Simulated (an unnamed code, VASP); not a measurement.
# Te2W: VASP beside the unnamed code, part 2 of 3

One calculation is typed for both programs; each brings its own data sets. How far apart do they land? The cell is taken from a series of runs on this material, whose earlier steps may have relaxed, scaled, displaced or heated it; both programs get it as it stands.

VASP 6.6.1 and the unnamed code.

So far: The structure; the unnamed code: zone-centre phonons, PBEsol, pair 1.

## 3. VASP: zone-centre phonons, PBEsol, pair 1

Level of this step: PBEsol, no spin polarisation; plane waves and PAW (W, Te) (VASP).

The same cell, functional and mesh now go to VASP, with its own data sets.

Lines of VASP's logs that name or quote its potential files are left out.

File INCAR:

```
SYSTEM = Te2W
PREC = Accurate
ENCUT = 600
EDIFF = 1E-08
NELM = 120
ISMEAR = 0
SIGMA = 0.01
LREAL = .FALSE.
ALGO = Normal
GGA = PS
NBANDS = 15
LASPH = .TRUE.
LORBIT = 11
LWAVE = .FALSE.
LCHARG = .FALSE.
ISIF = 2
IBRION = 8
GGA_COMPAT = .FALSE.
EFERMI = MIDGAP
NELMDL = -8
KPAR = 2
```

File POSCAR:

```
Te2W
1.0
    3.6350720568      0.0000000000      0.0000000000
   -1.8175360284      3.1480647458      0.0000000000
    0.0000000000      0.0000000000     31.0000000000
W Te
1 2
Direct
    0.3333333333      0.6666666667      0.3225806452
    0.6666666666      0.3333333334      0.3792427984
    0.6666666666      0.3333333334      0.2659184920
```

File KPOINTS:

```
Automatic mesh
0
Gamma
9 9 1
0 0 0
```

Potentials, in the order of the species: W and Te (PBE family, release 64).

Run with:

```
$ mpirun -np 2 vasp_std
```

Numbers of over 12 decimals in the logs are rounded to 6 here.

The log of the run:

```text
[banner, memory and clock lines left out]
running    2 mpi-ranks, on    1 nodes
 distrk:  each k-point on    1 cores,    2 groups
 distr:  one band on    1 cores,    1 groups

 POSCAR found type information on POSCAR W Te
 POSCAR found :  2 types and       3 ions
|                                                                             |
|               ----> ADVICE to this user running VASP <----                  |
|                                                                             |
|     You enforced a specific xc type in the INCAR file but a different       |
|     [... a line on the potential file left out ...]
|     I HOPE YOU KNOW WHAT YOU ARE DOING!                                     |
|                                                                             |

 LDA part: xc-table for (Slater+PW92), standard interpolation
 POSCAR, INCAR and KPOINTS ok, starting setup
 FFT: planning ... GRIDC
 FFT: planning ... GRID_SOFT
 FFT: planning ... GRID
 WAVECAR not read
 entering main loop
       N       E                     dE             d eps       ncg     rms          rms(c)
DAV:   1     0.121414636453E+03    0.12141E+03   -0.53723E+03   360   0.896E+02
DAV:   2    -0.646224517936E+01   -0.12788E+03   -0.11956E+03   623   0.140E+02
DAV:   3    -0.213573777448E+02   -0.14895E+02   -0.14674E+02   522   0.582E+01
DAV:   4    -0.217801492581E+02   -0.42277E+00   -0.42122E+00   424   0.132E+01
DAV:   5    -0.217946978375E+02   -0.14549E-01   -0.14544E-01   580   0.232E+00
DAV:   6    -0.217948968386E+02   -0.19900E-03   -0.19900E-03   482   0.238E-01
DAV:   7    -0.217949028297E+02   -0.59911E-05   -0.59910E-05   595   0.371E-02
DAV:   8    -0.217949029233E+02   -0.93565E-07   -0.93401E-07   520   0.376E-03    0.187E+01
DAV:   9    -0.212080236492E+02    0.58688E+00   -0.19522E+00   533   0.879E+00    0.869E+00
DAV:  10    -0.211119124997E+02    0.96111E-01   -0.11945E+00   458   0.780E+00    0.449E+00
DAV:  11    -0.209807523225E+02    0.13116E+00   -0.19747E-01   458   0.351E+00    0.936E-01
DAV:  12    -0.209781279003E+02    0.26244E-02   -0.60160E-02   486   0.144E+00    0.299E-01
DAV:  13    -0.209769938414E+02    0.11341E-02   -0.33867E-03   479   0.423E-01    0.310E-01
DAV:  14    -0.209768356313E+02    0.15821E-03   -0.57625E-04   479   0.144E-01    0.178E-01
[...]
DAV:  25    -0.209772888893E+02   -0.14566E-05   -0.17323E-08   368   0.534E-04    0.912E-04
DAV:  26    -0.209772898152E+02   -0.92589E-06   -0.14578E-08   396   0.327E-04    0.344E-04
DAV:  27    -0.209772900291E+02   -0.21388E-06   -0.15192E-10   383   0.260E-04    0.145E-04
DAV:  28    -0.209772905663E+02   -0.53721E-06   -0.74294E-09   338   0.356E-04    0.397E-04
DAV:  29    -0.209772905899E+02   -0.23584E-07    0.11061E-09   376   0.184E-04    0.344E-04
DAV:  30    -0.209772906066E+02   -0.16712E-07    0.15264E-09   327   0.447E-05    0.259E-04
DAV:  31    -0.209772906513E+02   -0.44698E-07    0.13209E-09   264   0.676E-05    0.702E-05
DAV:  32    -0.209772906573E+02   -0.59958E-08    0.15493E-09   334   0.316E-05
   1 F= -.20977291E+02 E0= -.20977291E+02  d E =0.000000E+00
 Linear response reoptimize wavefunctions to high precision
DAV:   1    -0.209772906600E+02   -0.27619E-08    0.15602E-09   299   0.188E-05
DAV:   2    -0.209772906600E+02    0.24556E-10    0.15889E-09   362   0.907E-06
DAV:   3    -0.209772906600E+02   -0.36380E-11    0.15752E-09   313   0.399E-06
 Linear response DOF=           4
 Linear response progress:
  Degree of freedom:   1/  4
       N       E                     dE             d eps       ncg     rms          rms(c)
RMM:   1    -0.118267326333E+00   -0.11827E+00   -0.93084E-02  2105   0.170E+00
RMM:   2    -0.115940892028E+00    0.23264E-02   -0.25219E-03  1886   0.271E-01    0.130E-01
RMM:   3    -0.115633792299E+00    0.30710E-03   -0.17953E-04  1924   0.739E-02    0.768E-02
RMM:   4    -0.115592199745E+00    0.41593E-04   -0.20910E-04  1886   0.852E-02    0.964E-03
RMM:   5    -0.115617832061E+00   -0.25632E-04   -0.33449E-06  2075   0.116E-02    0.326E-03
RMM:   6    -0.115622324212E+00   -0.44922E-05   -0.28220E-07  2095   0.307E-03    0.880E-04
RMM:   7    -0.115618370913E+00    0.39533E-05    0.16976E-07  2173   0.909E-04    0.390E-04
RMM:   8    -0.115617109210E+00    0.12617E-05    0.19394E-07  2174   0.366E-04    0.115E-04
RMM:   9    -0.115617152893E+00   -0.43683E-07    0.22639E-08  2177   0.104E-04    0.524E-05
RMM:  10    -0.115617297463E+00   -0.14457E-06   -0.20804E-09  2176   0.518E-05    0.138E-05
RMM:  11    -0.115617348788E+00   -0.51325E-07    0.11333E-08  2227   0.198E-05    0.423E-06
RMM:  12    -0.115617363513E+00   -0.14725E-07    0.11730E-08  2112   0.808E-06    0.215E-06
RMM:  13    -0.115617365823E+00   -0.23099E-08    0.32311E-09  2067   0.237E-06    0.656E-07
 first order change of Fermi-energy  -0.22723E-03
 force on displaced ion       1 direction 1 : -14.482  -0.002   0.000
 Linear response progress:
  Degree of freedom:   2/  4
       N       E                     dE             d eps       ncg     rms          rms(c)
RMM:   1    -0.154819128332E+00   -0.15482E+00   -0.12545E-01   678   0.183E+00
RMM:   2    -0.145861466464E+00    0.89577E-02   -0.44922E-03   555   0.385E-01    0.159E-01
RMM:   3    -0.145267471150E+00    0.59400E-03   -0.40611E-04   599   0.112E-01    0.928E-02
RMM:   4    -0.145220226400E+00    0.47245E-04   -0.21078E-04   574   0.844E-02    0.313E-02
RMM:   5    -0.145313424605E+00   -0.93198E-04   -0.17966E-05   597   0.291E-02    0.948E-03
RMM:   6    -0.145353101263E+00   -0.39677E-04   -0.19572E-06   608   0.781E-03    0.256E-03
RMM:   7    -0.145349831931E+00    0.32693E-05   -0.59444E-07   607   0.321E-03    0.104E-03
RMM:   8    -0.145345142137E+00    0.46898E-05    0.43626E-08   599   0.152E-03    0.336E-04
RMM:   9    -0.145346549951E+00   -0.14078E-05    0.99205E-10   621   0.359E-04    0.185E-04
RMM:  10    -0.145346937143E+00   -0.38719E-06   -0.48151E-08   630   0.486E-04    0.882E-05
RMM:  11    -0.145347040958E+00   -0.10381E-06    0.54456E-09   627   0.746E-05    0.505E-05
RMM:  12    -0.145347106635E+00   -0.65677E-07    0.10376E-08   653   0.193E-04    0.359E-05
RMM:  13    -0.145347100573E+00    0.60620E-08    0.11456E-07   664   0.747E-05    0.164E-05
RMM:  14    -0.145347103349E+00   -0.27766E-08    0.58099E-08   663   0.804E-05    0.115E-05
 first order change of Fermi-energy  -0.24199E-05
 force on displaced ion       1 direction 3 :  -0.000   0.000 -22.403
 Linear response progress:
  Degree of freedom:   3/  4
       N       E                     dE             d eps       ncg     rms          rms(c)
RMM:   1    -0.394112600361E-01   -0.39411E-01    0.29962E-02  2928   0.106E+00
RMM:   2    -0.389934350498E-01    0.41782E-03   -0.17001E-03  2031   0.279E-01    0.764E-02
RMM:   3    -0.389954618307E-01   -0.20268E-05   -0.98408E-05  2015   0.608E-02    0.461E-02
RMM:   4    -0.389930378848E-01    0.24239E-05   -0.17279E-05  2103   0.240E-02    0.147E-02
RMM:   5    -0.389895006949E-01    0.35372E-05   -0.21293E-06  2191   0.769E-03    0.310E-03
RMM:   6    -0.389763142122E-01    0.13186E-04   -0.25786E-07  2117   0.329E-03    0.789E-04
RMM:   7    -0.389756409196E-01    0.67329E-06    0.39034E-08  2266   0.604E-04    0.708E-04
RMM:   8    -0.389756132767E-01    0.27643E-07    0.56538E-08  2150   0.279E-04    0.678E-05
RMM:   9    -0.389754592320E-01    0.15404E-06    0.86737E-09  2274   0.793E-05    0.335E-05
RMM:  10    -0.389754167253E-01    0.42507E-07    0.10826E-08  2217   0.253E-05    0.199E-05
RMM:  11    -0.389753475275E-01    0.69198E-07   -0.48973E-09  2052   0.188E-05    0.223E-06
RMM:  12    -0.389753486078E-01   -0.10804E-08   -0.79975E-09  2314   0.513E-06    0.263E-06
 first order change of Fermi-energy   0.11281E-03
 force on displaced ion       2 direction 1 :  -6.957   0.000   0.000
 Linear response progress:
  Degree of freedom:   4/  4
       N       E                     dE             d eps       ncg     rms          rms(c)
RMM:   1    -0.839553591081E-01   -0.83955E-01    0.54012E-02   810   0.113E+00
RMM:   2    -0.829613824448E-01    0.99398E-03   -0.25333E-03   580   0.316E-01    0.190E-01
RMM:   3    -0.827640529261E-01    0.19733E-03   -0.55983E-04   601   0.133E-01    0.169E-01
RMM:   4    -0.827183108022E-01    0.45742E-04   -0.14727E-04   598   0.548E-02    0.905E-02
RMM:   5    -0.827049440668E-01    0.13367E-04   -0.62817E-05   590   0.467E-02    0.192E-02
RMM:   6    -0.827120957771E-01   -0.71517E-05   -0.41043E-06   626   0.116E-02    0.872E-03
RMM:   7    -0.827200630743E-01   -0.79673E-05   -0.19711E-06   598   0.718E-03    0.386E-03
RMM:   8    -0.827217995669E-01   -0.17365E-05   -0.13304E-07   600   0.196E-03    0.147E-03
RMM:   9    -0.827240012318E-01   -0.22017E-05   -0.63433E-08   615   0.114E-03    0.563E-04
RMM:  10    -0.827279764322E-01   -0.39752E-05   -0.37870E-08   612   0.685E-04    0.209E-04
RMM:  11    -0.827297714180E-01   -0.17950E-05    0.38229E-08   632   0.346E-04    0.119E-04
RMM:  12    -0.827325679997E-01   -0.27966E-05    0.13045E-07   659   0.522E-04    0.146E-04
RMM:  13    -0.827326344112E-01   -0.66411E-07   -0.69430E-08   683   0.227E-04    0.463E-05
RMM:  14    -0.827329074648E-01   -0.27305E-06    0.63323E-08   671   0.171E-04    0.334E-05
RMM:  15    -0.827328869346E-01    0.20530E-07   -0.18735E-08   692   0.117E-04    0.359E-05
RMM:  16    -0.827329377954E-01   -0.50861E-07    0.63781E-08   683   0.501E-05    0.213E-05
RMM:  17    -0.827329799949E-01   -0.42199E-07   -0.31717E-08   675   0.416E-05    0.596E-06
RMM:  18    -0.827329998185E-01   -0.19824E-07    0.46977E-08   666   0.200E-05    0.688E-06
RMM:  19    -0.827330020882E-01   -0.22697E-08    0.19728E-08   580   0.619E-06    0.405E-06
 first order change of Fermi-energy   0.14638E+01
 force on displaced ion       2 direction 3 :  -0.000  -0.000 -13.146
 Linear response finished
```

Parts of OUTCAR (step 3):

```text
ion  position               nearest neighbor table
   1  0.333  0.667  0.323-   2 2.74   3 2.74   2 2.74   3 2.74   2 2.74   3 2.74
   2  0.667  0.333  0.379-   1 2.74   1 2.74   1 2.74   3 3.51
   3  0.667  0.333  0.266-   1 2.74   1 2.74   1 2.74   2 3.51

  LATTYP: Found a hexagonal cell.
 ALAT       =     3.6350720568
 C/A-ratio  =     8.5280290227

 Subroutine GETGRP returns: Found 12 space group operations
 (whereof  6 operations were pure point group operations)

The static configuration has the point symmetry C_3v.
 The point group associated with its full space group is D_3h.

 Found     12 irreducible k-points:

   k-points           NKPTS =     12   k-points in BZ     NKDIM =     12   number of bands    NBANDS=     15

   dimension x,y,z NGX =    30 NGY =   30 NGZ =  250
   dimension x,y,z NGXF=    60 NGYF=   60 NGZF=  500

   ENCUT  =  600.0 eV  44.10 Ry    6.64 a.u.   7.26  7.26 61.91*2*pi/ulx,y,z

   NELECT =      18.0000    total number of electrons

 k-points in reciprocal lattice and weights: Automatic mesh
   0.00000000  0.00000000  0.00000000       0.012
   0.11111111  0.00000000  0.00000000       0.074
   0.22222222  0.00000000  0.00000000       0.074
   0.33333333  0.00000000  0.00000000       0.074
   0.44444444  0.00000000  0.00000000       0.074
   0.11111111  0.11111111  0.00000000       0.074
   0.22222222  0.11111111  0.00000000       0.148
   0.33333333  0.11111111  0.00000000       0.148
   0.44444444  0.11111111  0.00000000       0.074
   0.22222222  0.22222222  0.00000000       0.074
   0.33333333  0.22222222  0.00000000       0.148
   0.33333333  0.33333333  0.00000000       0.025

 average (electrostatic) potential at core
       1 -47.7140       2 -96.2834       3 -96.2834

  Total       -2.9212704     -2.9212704     -0.1554632      0.0000000     -0.0000000      0.0000000
  in kB      -13.1936196    -13.1936196     -0.7021337      0.0000000     -0.0000000      0.0000000
  external PRESSURE =      -9.0297910 kB  Pullay stress =       0.0000000 kB

  energy-cutoff  :      600.00
  volume of cell :      354.75
      direct lattice vectors                 reciprocal lattice vectors
     3.635072057  0.000000000  0.000000000     0.275097710  0.158827737  0.000000000
    -1.817536028  3.148064746  0.000000000     0.000000000  0.317655474  0.000000000
     0.000000000  0.000000000 31.000000000     0.000000000  0.000000000  0.032258065

 POSITION                                       TOTAL-FORCE (eV/Angst)
 -----------------------------------------------------------------------------------
     -0.00000      2.09871     10.00000         0.000000      0.000000     -0.000000
      1.81754      1.04935     11.75653        -0.000000     -0.000000     -0.042749
      1.81754      1.04935      8.24347        -0.000000     -0.000000      0.042749
 -----------------------------------------------------------------------------------
    total drift:                                0.000000     -0.000000      0.000001

 Eigenvectors and eigenvalues of the dynamical matrix
 ----------------------------------------------------

   1 f  =    7.158168 THz    44.976096 2PiTHz  238.770783 cm-1    29.603791 meV
             X         Y         Z           dx          dy          dz
     -0.000000  2.098710 10.000000    -0.000000   -0.000000   -0.762378
      1.817536  1.049355 11.756527     0.000000    0.000000    0.457591
      1.817536  1.049355  8.243473    -0.000000    0.000000    0.457591

   2 f  =    5.755132 THz    36.160563 2PiTHz  191.970552 cm-1    23.801304 meV
             X         Y         Z           dx          dy          dz
     -0.000000  2.098710 10.000000    -0.000003    0.762392   -0.000000
      1.817536  1.049355 11.756527     0.000002   -0.457580    0.000000
      1.817536  1.049355  8.243473     0.000002   -0.457580    0.000000

   3 f  =    5.755132 THz    36.160563 2PiTHz  191.970552 cm-1    23.801304 meV
             X         Y         Z           dx          dy          dz
     -0.000000  2.098710 10.000000    -0.762392   -0.000003   -0.000000
      1.817536  1.049355 11.756527     0.457580    0.000002   -0.000000
      1.817536  1.049355  8.243473     0.457580    0.000002   -0.000000

   4 f  =    5.375935 THz    33.777993 2PiTHz  179.321873 cm-1    22.233069 meV
             X         Y         Z           dx          dy          dz
     -0.000000  2.098710 10.000000    -0.000000   -0.000000   -0.000000
      1.817536  1.049355 11.756527     0.000000    0.000000    0.707107
      1.817536  1.049355  8.243473    -0.000000    0.000000   -0.707107

   5 f  =    3.575065 THz    22.462798 2PiTHz  119.251344 cm-1    14.785276 meV
             X         Y         Z           dx          dy          dz
     -0.000000  2.098710 10.000000    -0.000000   -0.000000   -0.000000
      1.817536  1.049355 11.756527    -0.000004   -0.707107   -0.000000
      1.817536  1.049355  8.243473     0.000004    0.707107   -0.000000

   6 f  =    3.575065 THz    22.462798 2PiTHz  119.251344 cm-1    14.785276 meV
             X         Y         Z           dx          dy          dz
     -0.000000  2.098710 10.000000     0.000000    0.000000    0.000000
      1.817536  1.049355 11.756527     0.707107   -0.000004    0.000000
      1.817536  1.049355  8.243473    -0.707107    0.000004    0.000000

   7 f/i=    0.000077 THz     0.000485 2PiTHz    0.002573 cm-1     0.000319 meV
             X         Y         Z           dx          dy          dz
     -0.000000  2.098710 10.000000    -0.619046    0.188521    0.000000
      1.817536  1.049355 11.756527    -0.515709    0.157051    0.000000
      1.817536  1.049355  8.243473    -0.515709    0.157051    0.000000

   8 f/i=    0.000077 THz     0.000485 2PiTHz    0.002573 cm-1     0.000319 meV
             X         Y         Z           dx          dy          dz
     -0.000000  2.098710 10.000000    -0.188521   -0.619046    0.000000
      1.817536  1.049355 11.756527    -0.157051   -0.515709    0.000000
      1.817536  1.049355  8.243473    -0.157051   -0.515709    0.000000

   9 f/i=    0.000253 THz     0.001592 2PiTHz    0.008450 cm-1     0.001048 meV
             X         Y         Z           dx          dy          dz
     -0.000000  2.098710 10.000000    -0.000000   -0.000000   -0.647132
      1.817536  1.049355 11.756527    -0.000000   -0.000000   -0.539083
      1.817536  1.049355  8.243473    -0.000000   -0.000000   -0.539083

 ELASTIC MODULI CONTR FROM IONIC RELAXATION (kBar)
 Direction    XX          YY          ZZ          XY          YZ          ZX
 --------------------------------------------------------------------------------
 XX         -73.2853    -46.2420   -158.7430      0.0000     -0.0000      0.0000
 YY         -46.2420    -73.2853   -158.7430     -0.0000     -0.0000      0.0000
 ZZ        -158.7430   -158.7430   -421.6495      0.0000     -0.0000      0.0000
 XY           0.0000     -0.0000      0.0000    -13.5217     -0.0000      0.0000
 YZ          -0.0000     -0.0000     -0.0000     -0.0000   -194.2295     -0.0000
 ZX           0.0000      0.0000      0.0000     -0.0000     -0.0000   -153.0789
 --------------------------------------------------------------------------------
```

This run has no spin polarisation, so a moment on W, if there is one, isn't seen. The data set W keeps the semicore shell frozen, which is cheaper and a little less accurate.

## 4. Differences

Known differences besides the potentials themselves: fixed occupations in the unnamed code, narrow Gaussian smearing in VASP; the unnamed code cuts the interaction across the vacuum, VASP repeats the sheet without a dipole correction; the data sets hold 46 valence electrons in the unnamed code (on its PAW soft_1 files) and 18 in VASP; the cutoff is 420 eV in the unnamed code and 600 eV in VASP; the unnamed code makes its cores anew for this functional, VASP keeps those of its PBE data sets. Total energies have different zeros and are not compared.

Both answers:

```csv
quantity,unnamed code,VASP,difference
optical mode 1 to 2 (cm⁻¹),119.5,119.3,+0.23 %
optical mode 3 (cm⁻¹),178.1,179.3,-0.68 %
optical mode 4 to 5 (cm⁻¹),192.6,192.0,+0.32 %
optical mode 6 (cm⁻¹),239.1,238.8,+0.15 %
```

Modes are paired by rising frequency, not by their patterns, so a pair may set unlike modes beside each other; they are those without the splitting of longitudinal modes. Where the cell holds vacuum, a pressure given here is an average over it and none of the material.

(Part 2 of 3 ends here.)

[Lines on the potential files, build, host, timing and source positions are cut from VASP's logs without a mark.]

[Logs are printed without paths, hosts, clocks, repeated set-up lines and the standing remarks that a program may print on its own settings, such as how far it seeks lower states.]

[Hosts, paths, dates, database ids (printed as entryN), source tags and the programs' standing remarks are cut or masked in the printed files.]

[VASP runs that did not converge can be left out without a line of their own.]
